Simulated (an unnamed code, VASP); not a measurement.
**Cross-check of InP (InP(110)) between VASP and the unnamed code**

Wanted: the spread between two codes on one cell, functional and k mesh. The cell is taken from a series of runs on this material, whose earlier steps may have relaxed, scaled, displaced or heated it; both programs get it as it stands.

Calculated with the unnamed code; plane waves, with VASP 6.6.1 beside it; single point at PBE.

## (1) Starting point

The cell holds 18 atoms: 9 In and 9 P. Its edges and angles: a = 4.242 Å, b = 5.999 Å, c = 32.967 Å, α = 90.0°, β = 90.0°, γ = 90.0°. It derives from InP. As first built, before any earlier steps moved the atoms (in the runner's words): 9 layers, cut at this functional's lattice. Vacuum lies along c.

## (2) the unnamed code: single point, PBE

The unnamed code runs on its default PAW (the set named soft_2) files.

With cell and atoms fixed, the geometry can't cause a difference; cores, projectors, grids and the points listed under the comparison can.

Contents of input.yaml:

```yaml
crystal:
  lattice:
    - [4.2417834439, 0.0, 0.0]
    - [0.0, 5.998787675, 0.0]
    - [0.0, 0.0, 32.9671337756]
  atoms:
    - { symbol: In, position: [0.0, 0.0581952317, 0.2559675902] }
    - { symbol: In, position: [0.5, 0.4871026643, 0.3036543447] }
    - { symbol: In, position: [0.0, 0.9903240628, 0.3721208259] }
    - { symbol: In, position: [0.5, 0.4878438298, 0.4350903789] }
    - { symbol: In, position: [0.0, 0.9906566124, 0.5] }
    - { symbol: In, position: [0.5, 0.4878438298, 0.5649096211] }
    - { symbol: In, position: [0.0, 0.9903240628, 0.6278791741] }
    - { symbol: In, position: [0.5, 0.4871026643, 0.6963456553] }
    - { symbol: In, position: [0.0, 0.0581952317, 0.7440324098] }
    - { symbol: P, position: [0.0, 0.7375367198, 0.3074148473] }
    - { symbol: P, position: [0.5, 0.267558108, 0.2353548805] }
    - { symbol: P, position: [0.0, 0.7385592013, 0.4359240415] }
    - { symbol: P, position: [0.5, 0.2424136875, 0.3700365093] }
    - { symbol: P, position: [0.0, 0.7385592013, 0.5640759585] }
    - { symbol: P, position: [0.5, 0.2402763771, 0.5] }
    - { symbol: P, position: [0.0, 0.7375367198, 0.6925851527] }
    - { symbol: P, position: [0.5, 0.2424136875, 0.6299634907] }
    - { symbol: P, position: [0.5, 0.267558108, 0.7646451195] }
hamiltonian:
  xc: pbe
  pseudopotentials: { kind: paw }
kpoints:
  mp_grid: { grid: [6, 4, 1] }
  band_path:
    path:
      - [0.0, 0.0, 0.0]
      - [0.07692, 0.0, 0.0]
      - [0.15385, 0.0, 0.0]
      - [0.26923, 0.0, 0.0]
      - [0.34615, 0.0, 0.0]
      - [0.42308, 0.0, 0.0]
      - [0.5, 0.0, 0.0]
      - [0.5, 0.07692, 0.0]
      - [0.5, 0.19231, 0.0]
      - [0.5, 0.26923, 0.0]
      - [0.5, 0.34615, 0.0]
      - [0.5, 0.46154, 0.0]
      - [0.5, 0.5, 0.0]
      - [0.42308, 0.5, 0.0]
      - [0.30769, 0.5, 0.0]
      - [0.23077, 0.5, 0.0]
      - [0.11538, 0.5, 0.0]
      - [0.03846, 0.5, 0.0]
      - [0.0, 0.5, 0.0]
      - [0.0, 0.38462, 0.0]
      - [0.0, 0.30769, 0.0]
      - [0.0, 0.23077, 0.0]
      - [0.0, 0.11538, 0.0]
      - [0.0, 0.03846, 0.0]
      - [0.03846, 0.03846, 0.0]
      - [0.11538, 0.11538, 0.0]
      - [0.19231, 0.19231, 0.0]
      - [0.30769, 0.30769, 0.0]
      - [0.38462, 0.38462, 0.0]
      - [0.5, 0.5, 0.0]
    npoints: 1
scf:
  occupations: { method: gaussian, width: 0.03 }
  n_extra_bands: 15
efield:
  axis: 3
  dipole_correction: true
  ramp_width: 0.04
output:
  forces: true
  eigenvalues: true
```

Started as:

```
dft run input.yaml --threads 8 --pin off --max-ram 18432MiB --backend cpu --events-out ev --progress --plain --runs-dir out
```

Numbers of over 12 decimals in the logs are rounded to 6 here.

What it wrote:

```text
scf.n_extra_bands = 15 over 81 filled bands (N_el = 162.0): the run solves 96 bands
Engine: dft, aarch64-unknown-linux-gnu
Pseudopotentials: kind: paw
Pseudopotential: In, paw, valence charge 13, recommended cutoff 420 eV (normal), In.paw
Pseudopotential: P, paw, valence charge 5, recommended cutoff 420 eV (normal), P.paw
Functional definition: PBE
  parameter kappa = 0.804
  parameter beta = 0.066725
  exchange = pbe_x(kappa = kappa, mu = beta*pi^2/3)
  correlation = pbe_c(beta = beta)
Crystal: 18 atoms, lattice volume = 838.867 Å³
Basis set: ecut = 420 eV, 16365 PW (Γ), exchange–correlation on 60×90×450 points (8 copies of the dense FFT grid, shifted against one another)
Bands: 96, of which v1, the nominal top of the filled ones, is band 81 counted from 1 (80 counted from 0)
Symmetry: 2 space group operations
k-points: 12 of 24 (time reversal used)
Non-local potential: In, projectors of the file, l = 0: 2, l = 1: 2, l = 2: 2, l = 3: 2
Non-local potential: P, projectors of the file, l = 0: 2, l = 1: 2, l = 2: 2
PAW form: soft (Blöchl's): semilocal exchange-correlation on the pseudo side does not see the compensation charge
PAW one-centre angular grid: In, 590 points (default); XC on 64 Gauss nodes
PAW one-centre angular grid: P, 110 points (default); XC on 64 Gauss nodes
Initial density: superposition of atomic densities (neutral atoms: chi_scale 0, normalization atom), corrected by the library's trained network
Initial wavefunctions: pseudopotential atomic-orbital guess
Functional: x = pbe(κ = 0.804, μ = 0.219515), c = pbe(β = 0.066725)
SCF iter   1: F=—  HF=-57184.169400 eV  |F-HF|=—  |Δ(HF+E_count)|=         —  Δρ=1.63e-3  dr2=8.03e-2  ethr=1.77e-3  p=0.000 e·Å  D=5.30e-14 V/Å  ΔV_dip=-0.00 eV  dr2_dipole=1.21e-8  V_vac-E_F(+/−)=4.80/4.80 eV  ⟨swp⟩=9.2  Hψ=5670  notcnv=0  defer=7
efield: sawtooth ramp at fractional position 0.9800 (placed from the atoms, in the widest stretch of the axis that holds none; the zero of the levels goes with the place), width 0.0400; the density the first Hamiltonian is built on has a dipole p = 0.000 e·Å; the dipole correction subtracts the counter field D = 5.30e-14 V/Å, which shifts the + side's vacuum level by -0.00 eV against the − side's; the planar-averaged density in the ramp window peaks in size at 1.0e-5 e/Å³
preconditioner: auto → Resta (q_TF=auto, 2.074 Å⁻¹)  ε∞=2.7  [insulator: Δε(μ)=0.716 eV  Ē_g=12.601 eV  σ=0.030 eV  W_gap=1.00  n_scr=132 (ndim 8)  ℏωp=16.3 eV  f_vac=0.405  D(μ)=0.00/eV (n_scr^D=0)  ε∞_Penn≈2.7  vacuum switching on, ρ_ref=1.2e-2 e/Å³]
SCF iter   2: F=—  HF=-57184.166911 eV  |F-HF|=—  |Δ(HF+E_count)|=   2.49e-3  Δρ=9.46e-4  dr2=6.54e-2  ethr=4.96e-5  p=0.000 e·Å  D=1.25e-5 V/Å  ΔV_dip=-0.00 eV  dr2_dipole=8.42e-8  V_vac-E_F(+/−)=4.96/4.96 eV  ⟨swp⟩=3.5  Hψ=2490  notcnv=0  defer=92
SCF iter   3: F=—  HF=-57184.161194 eV  |F-HF|=—  |Δ(HF+E_count)|=   5.72e-3  Δρ=5.27e-4  dr2=5.73e-3  ethr=4.04e-5  p=-0.000 e·Å  D=-7.97e-6 V/Å  ΔV_dip=0.00 eV  dr2_dipole=2.02e-8  V_vac-E_F(+/−)=4.81/4.81 eV  ⟨swp⟩=2.7  Hψ=1381  notcnv=0  defer=92
SCF iter   4: F=—  HF=-57184.161968 eV  |F-HF|=—  |Δ(HF+E_count)|=   7.74e-4  Δρ=2.15e-4  dr2=1.11e-3  ethr=3.54e-6  p=0.000 e·Å  D=1.43e-5 V/Å  ΔV_dip=-0.00 eV  dr2_dipole=5.98e-8  V_vac-E_F(+/−)=4.80/4.80 eV  ⟨swp⟩=2.0  Hψ=1321  notcnv=0  defer=92
SCF iter   5: F=—  HF=-57184.162168 eV  |F-HF|=—  |Δ(HF+E_count)|=   2.01e-4  Δρ=9.42e-5  dr2=1.93e-4  ethr=6.83e-7  p=-0.000 e·Å  D=-1.86e-5 V/Å  ΔV_dip=0.00 eV  dr2_dipole=1.18e-7  V_vac-E_F(+/−)=4.80/4.80 eV  ⟨swp⟩=2.1  Hψ=1403  notcnv=0  defer=92
SCF iter   6: F=—  HF=-57184.162244 eV  |F-HF|=—  |Δ(HF+E_count)|=   7.53e-5  Δρ=3.14e-5  dr2=1.79e-5  ethr=1.19e-7  p=0.000 e·Å  D=3.58e-5 V/Å  ΔV_dip=-0.00 eV  dr2_dipole=4.42e-7  V_vac-E_F(+/−)=4.79/4.79 eV  ⟨swp⟩=2.1  Hψ=1431  notcnv=0  defer=92
SCF iter   7: F=—  HF=-57184.162052 eV  |F-HF|=—  |Δ(HF+E_count)|=   1.92e-4  Δρ=1.25e-5  dr2=4.83e-6  ethr=1.11e-8  p=-0.000 e·Å  D=-1.02e-4 V/Å  ΔV_dip=0.00 eV  dr2_dipole=3.42e-6  V_vac-E_F(+/−)=4.79/4.79 eV  ⟨swp⟩=2.2  Hψ=2076  notcnv=0  defer=92
SCF iter   8: F=—  HF=-57184.162054 eV  |F-HF|=—  |Δ(HF+E_count)|=   2.05e-6  Δρ=7.17e-6  dr2=3.75e-6  ethr=2.98e-9  p=0.001 e·Å  D=1.09e-4 V/Å  ΔV_dip=-0.00 eV  dr2_dipole=3.83e-6  V_vac-E_F(+/−)=4.79/4.79 eV  ⟨swp⟩=2.0  Hψ=1356  notcnv=0  defer=92
SCF iter   9: F=—  HF=-57184.162054 eV  |F-HF|=—  |Δ(HF+E_count)|=   3.64e-8  Δρ=3.67e-6  dr2=4.93e-7  ethr=2.32e-9  p=0.000 e·Å  D=3.60e-5 V/Å  ΔV_dip=-0.00 eV  dr2_dipole=4.13e-7  V_vac-E_F(+/−)=4.79/4.79 eV  ⟨swp⟩=2.0  Hψ=1250  notcnv=0  defer=92
SCF iter  10: F=-57184.162054 eV  HF=-57184.162054 eV  |F-HF|=3.26e-8  |Δ(HF+E_count)|=   1.27e-7  Δρ=1.18e-6  dr2=4.15e-8  ethr=6.17e-11  p=0.000 e·Å  D=9.25e-6 V/Å  ΔV_dip=-0.00 eV  dr2_dipole=2.85e-8  V_vac-E_F(+/−)=4.79/4.79 eV  ⟨swp⟩=12.8  Hψ=6535  notcnv=0
SCF 1 converged in 10 iterations: F = -57184.162054 eV  dr2 = 4.15e-8
  greatest PAW one-centre occupation: 0.982 electrons in one spin orbital (limit 2), on the In atom at site 8 (counted from 0), in its partial waves of l = 2
NSCF: frozen V_eff on 30 k-points
efield: sawtooth ramp at fractional position 0.9800 (kept from the solve that this one continues, or follows in the run), width 0.0400; the density the first Hamiltonian is built on has a dipole p = 0.000 e·Å; the dipole correction subtracts the counter field D = 9.25e-6 V/Å, which shifts the + side's vacuum level by -0.00 eV against the − side's; the planar-averaged density in the ramp window peaks in size at 2.0e-7 e/Å³
SCF converged after 10 iterations
Free energy (F): -57184.162054 eV
Harris-Foulkes:  -57184.162054 eV  (|F-HF|=3.26e-8)
Internal energy: -57184.162054 eV  (E = F + TS)
E sigma→0 (E₀):  -57184.162054 eV
Fermi energy:    1.762799 eV
Dipole field:    D = -0.000102 V/Å  (p = -0.000471 e·Å, saw-weighted, corrected)
Work function:   Φ+ = 4.7948 eV   Φ− = 4.7914 eV
Levels:          The Fermi level and band energies are counted from a zero that moves with the ramp; work functions are not
--- Per-component energies (eV) ---
  E_band       = -1347.126449
  E_kinetic    = 2798.827191
  E_local      = -107646.991171  (includes V_loc(G=0)·N_el)
  E_nonlocal   = 3610.260063
  E_hartree    = 52060.649894
  E_xc         = -2479.517209
  E_vxc        = -1425.129323  (∫ρ·V_xc dr)
  E_paw        = -42523.004357  (= ΣΔE_a)
  E_vpaw       = -2805.398541  (= ΣTr[D̂ρ^β])
  E_aug_tail   = 0.000256  (compensation charges beyond the density's cutoff)
  E_efield     = 0.000000  (sawtooth field / dipole correction)
  E_vefield    = 0.000000  (∫n·V_field dr)
  E_ewald      = 36995.613280
  E_smearing   = -0.000000  (= −TS)
  E_closure    = 0.000000  (closes the sum)
  Σ components = -57184.162054   (vs F -57184.162054, Δ=0.00e0)
--- Forces (eV/Å), atoms counted from 1 ---
  atom   1  In     0.00000000     0.02765462     0.03080512
  atom   2  In     0.00000000     0.01680179     0.01306254
  atom   3  In     0.00000000    -0.00145888     0.00992268
  atom   4  In     0.00000000     0.01084567    -0.01138015
  atom   5  In     0.00000000    -0.02650412    -0.00005597
  atom   6  In     0.00000000     0.01083600     0.01127394
  atom   7  In     0.00000000    -0.00147317    -0.01000784
  atom   8  In     0.00000000     0.01678331    -0.01312161
  atom   9  In     0.00000000     0.02762558    -0.03082029
  atom  10  P      0.00000000     0.00939925     0.00036280
  atom  11  P      0.00000000    -0.05218705     0.13472042
  atom  12  P      0.00000000     0.00431820    -0.00418996
  atom  13  P      0.00000000    -0.00480166     0.03243171
  atom  14  P      0.00000000     0.00432062     0.00431033
  atom  15  P      0.00000000     0.00542403     0.00006706
  atom  16  P      0.00000000     0.00940758    -0.00029004
  atom  17  P      0.00000000    -0.00479679    -0.03232513
  atom  18  P      0.00000000    -0.05219483    -0.13470116
  max |Σ_I F_I| component: 6.45e-5 eV/Å
--- Band table (eV; the first three rows and the last of 12) ---
  k-point 0: bands = [... 77 lower, 1.2064, 1.2315, 1.3015, 1.3810, 2.1446, 2.7703, 3.2355, 3.3203, ... 11 higher]
  k-point 1: bands = [... 77 lower, 0.9529, 0.9565, 1.0378, 1.0484, 2.9869, 3.0064, 3.1591, 3.1602, ... 11 higher]
  k-point 2: bands = [... 77 lower, 0.5528, 0.5818, 0.7433, 0.7539, 2.7833, 2.8586, 3.0513, 3.1490, ... 11 higher]
  k-point 11: bands = [... 77 lower, 0.3633, 0.4594, 0.7150, 0.8011, 2.6597, 3.0709, 3.1236, 3.9365, ... 11 higher]
```

It took 78 s on 8 threads of Arm Neoverse N1, shared host; peak memory 4.3 GiB.

(Part 1 of 2 ends here.)

[Lines on the potential files, build, host, timing and source positions are cut from VASP's logs without a mark.]

[Logs are printed without paths, hosts, clocks, repeated set-up lines and the standing remarks that a program may print on its own settings, such as how far it seeks lower states.]

[Hosts, paths, dates, database ids (printed as entryN), source tags and the programs' standing remarks are cut or masked in the printed files.]
